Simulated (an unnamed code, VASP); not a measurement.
# C ((8,8) graphene nanotube bundle): VASP beside the unnamed code, part 2 of 2

Aim: how closely do two programs agree when they are given the same cell, functional and k mesh? Of the first pair: The structure shown is the start of the unnamed-code relaxation below; VASP solves that cell, so the two are compared at the walk's first step.

VASP 6.6.1 and the unnamed code.

So far. Step 3 (VASP: single point, PBEsol, start cell, pair 1): The run ends at a pressure of 0.65 GPa, with forces up to 2.1 eV/Å.

## (4) Side by side

Known differences besides the potentials themselves: the cutoff is 420 eV in the unnamed code and 520 eV in VASP (PREC = Accurate, projectors in real space); the unnamed code makes its cores anew for this functional, VASP keeps those of its PBE data sets. Total energies have different zeros and are not compared.

Forces on 9 of the 191 atoms, those with the largest forces and the largest differences (eV/Å; atoms numbered as in POSCAR):

```
atom         unnamed x, y, z            VASP x, y, z
  C1   -0.175, 0.825, -0.984   -0.161, 0.802, -0.923
  C2    0.329, -1.573, 1.271    0.337, -1.559, 1.273
 C30    0.184, 1.952, -0.806    0.197, 1.957, -0.810
 C31  -0.437, -1.402, -0.014  -0.425, -1.342, -0.007
 C32   0.178, -0.441, -1.817   0.190, -0.466, -1.810
 C33    -0.173, 0.839, 0.990    -0.155, 0.808, 0.931
 C34   0.329, -1.571, -1.266   0.336, -1.558, -1.280
C160    0.174, -0.446, 1.812    0.191, -0.460, 1.805
C190     0.168, 1.946, 0.808     0.181, 1.955, 0.805
```

The forces differ by 9.0 meV/Å r.m.s., which is 3.5 % of the r.m.s. force of 0.261 eV/Å (both taken over all components). Where the cell holds vacuum, a pressure given here is an average over it and none of the material.

## (5) the unnamed code: relaxation, PBEsol

This run makes the geometry at which the two programs are then compared.

The structure compared here is the end of the unnamed-code relaxation.

This is the run of step 2 again, met here at its other cell.

## (6) VASP: single point, PBEsol, relaxed atoms in a fixed cell, pair 2

The same cell, functional, mesh and smearing now go to VASP, with its own data sets.

Contents of INCAR:

```
SYSTEM = C
PREC = Accurate
ENCUT = 520
EDIFF = 1E-06
NELM = 120
ISMEAR = 0
SIGMA = 0.05
LREAL = Auto
ALGO = Normal
GGA = PS
NBANDS = 515
LORBIT = 11
LWAVE = .FALSE.
LCHARG = .FALSE.
ISIF = 2
LASPH = .TRUE.
GGA_COMPAT = .FALSE.
EFERMI = MIDGAP
```

Contents of POSCAR:

```
C
1.0
   14.1501500000      0.0000000000      0.0000000000
   -7.0750800000     12.2543900000      0.0000000000
    0.0000000000      0.0000000000     14.7600000000
C
191
Direct
    0.3999200000      0.0808800000      0.0095700000
    0.4161000000      0.1904300000      0.0092200000
    0.4263300000      0.2538500000      0.0878500000
    0.3975300000      0.3356700000      0.0873100000
    0.3701500000      0.3659300000      0.0043000000
[... 7 atom lines left out ...]
    0.7802200000      0.2230400000      0.1684700000
    0.6888900000      0.1161000000      0.0012400000
    0.6506700000      0.0588800000      0.0843500000
    0.5925000000      0.9433800000      0.0837700000
    0.5733000000      0.8861500000      0.0002900000
[... 10 atom lines left out ...]
    0.1645600000      0.7463100000      0.0803600000
    0.2193800000      0.7840400000      0.9975800000
    0.3077900000      0.9167500000      0.1563000000
    0.3424600000      0.9699900000      0.0659600000
    0.4339000000      0.0713200000      0.2511000000
    0.4672400000      0.1344100000      0.1738000000
    0.4546100000      0.2247400000      0.1710900000
    0.4499200000      0.2747700000      0.2543300000
    0.4111600000      0.3493500000      0.2538800000
    0.3802500000      0.3761700000      0.1703300000
[... 8 atom lines left out ...]
    0.6892400000      0.1160300000      0.1679000000
    0.6516600000      0.0586400000      0.2510300000
    0.5930400000      0.9432700000      0.2504400000
    0.5731100000      0.8859400000      0.1668600000
[... 10 atom lines left out ...]
    0.1669700000      0.7535200000      0.2441700000
    0.2167100000      0.8061400000      0.1599600000
    0.3153100000      0.8997000000      0.3274000000
    0.3553800000      0.9592900000      0.2444300000
    0.4224800000      0.0644800000      0.4178700000
    0.4493400000      0.1257000000      0.3365800000
    0.4610800000      0.2310500000      0.3375600000
[... 26 atom lines left out ...]
    0.2194400000      0.7963400000      0.3280400000
[... 34 atom lines left out ...]
    0.4174000000      0.0536800000      0.7514700000
[... 29 atom lines left out ...]
    0.3196100000      0.8786200000      0.8292800000
[... 1 atom line left out ...]
    0.4097400000      0.0480800000      0.9185500000
    0.4320000000      0.1078500000      0.8367200000
    0.4372300000      0.2096000000      0.8386500000
    0.4212200000      0.2456800000      0.9241600000
    0.3947100000      0.3304400000      0.9226100000
[... 8 atom lines left out ...]
    0.7798800000      0.2232900000      0.0017800000
[... 1 atom line left out ...]
    0.6510400000      0.0588900000      0.9176900000
    0.5931500000      0.9435300000      0.9171300000
[... 11 atom lines left out ...]
    0.1702000000      0.7307600000      0.9140100000
[... 1 atom line left out ...]
    0.3107800000      0.8893400000      0.9960800000
    0.3556400000      0.9347600000      0.9112800000
```

Contents of KPOINTS:

```
Automatic mesh
0
Gamma
1 1 1
0 0 0
```

The projector-augmented-wave data sets are C (PBE family, release 64).

Started as:

```
> export OMP_NUM_THREADS=3
> mpirun -np 1 vasp_gam
```

Numbers of over 12 decimals in the logs are rounded to 6 here.

The program printed:

```text
[banner, memory and clock lines left out]
running    1 mpi-ranks, on    1 nodes
[...]
Offloading initialized ...    1 GPUs detected
[...]
[... a notice as in an earlier step ...]

 LDA part: xc-table for (Slater+PW92), standard interpolation
 POSCAR, INCAR and KPOINTS ok, starting setup
[...]
entering main loop
       N       E                     dE             d eps       ncg     rms          rms(c)
DAV:   1     0.719291024641E+04    0.71929E+04   -0.40514E+05  1046   0.140E+03
DAV:   2    -0.991959390933E+03   -0.81849E+04   -0.77582E+04  1548   0.339E+02
DAV:   3    -0.190842887776E+04   -0.91647E+03   -0.90413E+03  1236   0.119E+02
DAV:   4    -0.193980148863E+04   -0.31373E+02   -0.31265E+02  1300   0.244E+01
[...]
DAV:  22    -0.182167297790E+04   -0.74319E-05   -0.23997E-06   820   0.160E-03    0.232E-03
DAV:  23    -0.182167298051E+04   -0.26115E-05   -0.55475E-07   756   0.102E-03    0.609E-04
DAV:  24    -0.182167298129E+04   -0.77658E-06   -0.16586E-07   732   0.557E-04
   1 F= -.18216730E+04 E0= -.18216711E+04  d E =-.370943E-02
```

OUTCAR, selected parts (step 6):

```text
  FREE ENERGIE OF THE ION-ELECTRON SYSTEM (eV)
  ---------------------------------------------------
  free  energy   TOTEN  =     -1821.6729812906 eV

  energy  without entropy=    -1821.6692718587  energy(sigma->0) =    -1821.67112657
```

The run ends at a pressure of 0.66 GPa, with forces up to 0.065 eV/Å.

## (7) Differences

Compared:

```
              quantity  unnamed  VASP  difference
gap on the k mesh (eV)   0.165  0.165       0.000
```

The largest component of a force difference here is 46 meV/Å. A gap on the mesh is an upper bound, since the band edges may lie between its points. Where the cell holds vacuum, a pressure given here is an average over it and none of the material.

## (8) Results

* r.m.s. force difference (single point, PBEsol, start cell, pair 1): 3.5 % of the r.m.s. force
* difference in gap on the k mesh (single point, PBEsol, relaxed atoms in a fixed cell, pair 2): -3.0e-5 eV
* r.m.s. force difference (single point, PBEsol, relaxed atoms in a fixed cell, pair 2): 9.2 meV/Å

**Reading.** The r.m.s. force difference is 3.5 % of the r.m.s. force (single point, PBEsol, start cell, pair 1), beyond the 3 % picked in this series as the mark of a large difference. How closely two codes agree says nothing of how well the functional describes the real material.

[Lines on the potential files, build, host, timing and source positions are cut from VASP's logs without a mark.]

[Logs are printed without paths, hosts, clocks, repeated set-up lines and the standing remarks that a program may print on its own settings, such as how far it seeks lower states.]

[Hosts, paths, dates, database ids (printed as entryN), source tags and the programs' standing remarks are cut or masked in the printed files.]

[VASP runs that did not converge can be left out without a line of their own.]
